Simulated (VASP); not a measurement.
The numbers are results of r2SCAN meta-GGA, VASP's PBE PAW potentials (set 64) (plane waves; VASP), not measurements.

VASP input:

### INCAR
```
ISIF  =  2
NELM  =  100   # most electronic steps
ALGO  =  Normal   # blocked Davidson
SIGMA  =  0.05   # width (eV)
LMAXMIX  =  6   # l cut-off of mixed one-centre charges
LMIXTAU  =  T
LREAL  =  F
ENCUT  =  400   # plane-wave cut-off (eV)
LCHARG  =  F
METAGGA  =  R2SCAN
SYSTEM  =  HfSiO4
PREC  =  Accurate
LWAVE  =  F
ISMEAR  =  0
EDIFF  =  1E-6   # SCF stop (eV)
LASPH  =  T   # aspherical one-centre terms
```

**KPOINTS**
```
Automatic mesh
0
Gamma
5 5 5
0 0 0
```

File POSCAR:
```
HfSiO4
1
   -3.1974040000     3.1974040000     2.9100750000
    3.1974040000    -3.1974040000     2.9100750000
    3.1974040000     3.1974040000    -2.9100750000
Hf Si O
2 2 8
Direct
  0.0000000000   0.0000000000   0.0000000000
  0.7500000000   0.2500000000   0.5000000000
  0.2500000000   0.7500000000   0.5000000000
  0.5000000000   0.5000000000   0.0000000000
  0.1340900000   0.3192000000   0.8148900000
  0.0692000000   0.7543100000   0.6851100000
  0.5043100000   0.3192000000   0.1851100000
  0.0692000000   0.3840900000   0.3148900000
  0.6159100000   0.9308000000   0.6851100000
  0.6808000000   0.8659100000   0.1851100000
  0.2456900000   0.9308000000   0.3148900000
  0.6808000000   0.4956900000   0.8148900000
```

POTCAR, in this order: Hf_pv Si O (PBE.64 set). Program: vasp_std.

The run wrote:

### OUTCAR
```
 ion  position               nearest neighbor table
   1  0.000  0.000  0.000-   8 2.05   9 2.05   6 2.05  11 2.05   7 2.20  12 2.20   5 2.20  10 2.20
                             4 2.91   4 2.91   2 3.51   2 3.51   2 3.51   2 3.51
   2  0.750  0.250  0.500-   5 2.05  10 2.05   7 2.05  12 2.05   6 2.20  11 2.20   9 2.20   8 2.20
                             3 2.91   3 2.91   1 3.51   1 3.51   1 3.51   1 3.51
   3  0.250  0.750  0.500-   6 1.58  11 1.58   9 1.58   8 1.58   2 2.91   2 2.91
   4  0.500  0.500  0.000-   7 1.58  12 1.58  10 1.58   5 1.58   1 2.91   1 2.91
   5  0.134  0.319  0.815-   4 1.58   2 2.05   1 2.20
   6  0.069  0.754  0.685-   3 1.58   1 2.05   2 2.20
   7  0.504  0.319  0.185-   4 1.58   2 2.05   1 2.20
   8  0.069  0.384  0.315-   3 1.58   1 2.05   2 2.20
   9  0.616  0.931  0.685-   3 1.58   1 2.05   2 2.20
  10  0.681  0.866  0.185-   4 1.58   2 2.05   1 2.20
  11  0.246  0.931  0.315-   3 1.58   1 2.05   2 2.20
  12  0.681  0.496  0.815-   4 1.58   2 2.05   1 2.20
  LATTYP: Found a body centered tetragonal cell.
 ALAT       =     6.3948080000
 C/A-ratio  =     0.9101367860
 Subroutine PRICEL returns:
 Original cell was already a primitive cell.
 Subroutine GETGRP returns: Found 16 space group operations
The static configuration has the point symmetry D_2d.
 The point group associated with its full space group is D_4h.
The dynamic configuration has the point symmetry D_2d.
 Subroutine INISYM returns: Found 16 space group operations
...
```

File OSZICAR:
```
       N       E                     dE             d eps       ncg     rms          rms(c)
DAV:   1     0.342935877008E+03    0.34294E+03   -0.38770E+04  1628   0.140E+03
DAV:   2    -0.210426312983E+03   -0.55336E+03   -0.54229E+03  2032   0.373E+02
DAV:   3    -0.235399980694E+03   -0.24974E+02   -0.24912E+02  1888   0.826E+01
DAV:   4    -0.235700655133E+03   -0.30067E+00   -0.30027E+00  2040   0.976E+00
DAV:   5    -0.235705219857E+03   -0.45647E-02   -0.45629E-02  1950   0.108E+00    0.931E+01
DAV:   6    -0.200730815649E+03    0.34974E+02   -0.47388E+01  1952   0.332E+01    0.691E+01
DAV:   7    -0.198996081604E+03    0.17347E+01   -0.84056E+00  1952   0.181E+01    0.284E+01
DAV:   8    -0.206606742435E+03   -0.76107E+01   -0.43334E+00  1886   0.143E+01    0.683E+00
DAV:   9    -0.194399702711E+03    0.12207E+02   -0.47570E+00  1763   0.105E+01    0.832E+00
DAV:  10    -0.197013842079E+03   -0.26141E+01   -0.20660E+00  1809   0.807E+00    0.271E+00
DAV:  11    -0.197204131381E+03   -0.19029E+00   -0.52172E-02  1931   0.144E+00    0.138E+00
DAV:  12    -0.197163785305E+03    0.40346E-01   -0.97391E-02  1745   0.254E+00    0.301E-01
DAV:  13    -0.197260616939E+03   -0.96832E-01   -0.40412E-02  1755   0.161E+00    0.237E-01
DAV:  14    -0.197261398731E+03   -0.78179E-03   -0.42358E-04  2059   0.142E-01    0.263E-01
DAV:  15    -0.197261994374E+03   -0.59564E-03   -0.25195E-03  1780   0.367E-01    0.132E-01
DAV:  16    -0.197264155082E+03   -0.21607E-02   -0.62331E-04  1795   0.164E-01    0.149E-01
DAV:  17    -0.197264398927E+03   -0.24385E-03   -0.28151E-04  1790   0.143E-01    0.137E-01
DAV:  18    -0.197264519147E+03   -0.12022E-03   -0.91542E-05  1795   0.803E-02    0.733E-02
DAV:  19    -0.197264506868E+03    0.12280E-04   -0.20187E-05  1808   0.295E-02    0.133E-02
DAV:  20    -0.197264544679E+03   -0.37811E-04   -0.98002E-06  1803   0.236E-02    0.736E-03
DAV:  21    -0.197264554122E+03   -0.94426E-05   -0.34180E-06  1616   0.119E-02    0.163E-03
DAV:  22    -0.197264556961E+03   -0.28389E-05   -0.76891E-07  1080   0.548E-03    0.414E-03
DAV:  23    -0.197264560706E+03   -0.37447E-05   -0.44281E-07  1080   0.485E-03    0.212E-03
DAV:  24    -0.197264560857E+03   -0.15159E-06   -0.63984E-08  1070   0.152E-03
   1 F= -.19726456E+03 E0= -.19726456E+03  d E =-.112313E-11
```

OUTCAR:
```
------------------------ aborting loop because EDIFF is reached ----------------------------------------
  FORCE on cell =-STRESS in cart. coord.  units (eV):
  Direction    XX          YY          ZZ          XY          YZ          ZX
  --------------------------------------------------------------------------------------
  Total       11.5893990     11.5893990     14.2000575      0.0000000      0.0000000      0.0000000
  in kB      156.0315046    156.0315046    191.1795715      0.0000000      0.0000000      0.0000000
  external PRESSURE =     167.7475269 kB  Pullay stress =       0.0000000 kB
  volume of cell :      119.00
      direct lattice vectors                 reciprocal lattice vectors
    -3.197404000  3.197404000  2.910075000     0.000000000  0.156376861  0.171816878
     3.197404000 -3.197404000  2.910075000     0.156376861  0.000000000  0.171816878
     3.197404000  3.197404000 -2.910075000     0.156376861  0.156376861  0.000000000
 POSITION                                       TOTAL-FORCE (eV/Angst)
 -----------------------------------------------------------------------------------
      0.00000      0.00000      0.00000        -0.000000      0.000000     -0.000000
      0.00000      3.19740      1.45504        -0.000000      0.000000      0.000000
      3.19740      0.00000      1.45504        -0.000000      0.000000     -0.000000
      0.00000      0.00000      2.91007        -0.000000      0.000000     -0.000000
      3.19740      2.01366     -1.05228        -0.000000     -0.612967     -0.274189
      4.38115      0.00000      0.40275         0.612967      0.000000     -0.274189
      0.00000      1.18374      1.85779        -0.000000      0.612967     -0.274189
      2.01366      0.00000      0.40275        -0.612967      0.000000     -0.274189
      3.19740      1.18374      2.50732        -0.000000      0.612967      0.274189
      1.18374     -0.00000      3.96236         0.612967      0.000000      0.274189
      3.19740     -1.18374      2.50732        -0.000000     -0.612967      0.274189
      2.01366      3.19740      1.05228        -0.612967      0.000000      0.274189
 -----------------------------------------------------------------------------------
    total drift:                                0.000000     -0.000000      0.000000
  FREE ENERGIE OF THE ION-ELECTRON SYSTEM (eV)
  ---------------------------------------------------
  free  energy   TOTEN  =      -197.2645608572 eV

  energy  without entropy=     -197.2645608572  energy(sigma->0) =     -197.26456086
```
(Selected blocks of OUTCAR.)

At this cut-off the stress carries a Pulay error, which pulls relaxed volumes low.

The structure is a computed database's HfSiO4 entry (zircon type, I4_1/amd) with its cell scaled to a compressed volume; how it stands against other phases isn't given here. The cell was not relaxed at this level, and the large positive pressure comes mainly from the compression. The run is one of a series of settings (GGA removed, LMIXTAU = .TRUE., METAGGA = R2SCAN against the base run), some of them coarse on purpose.
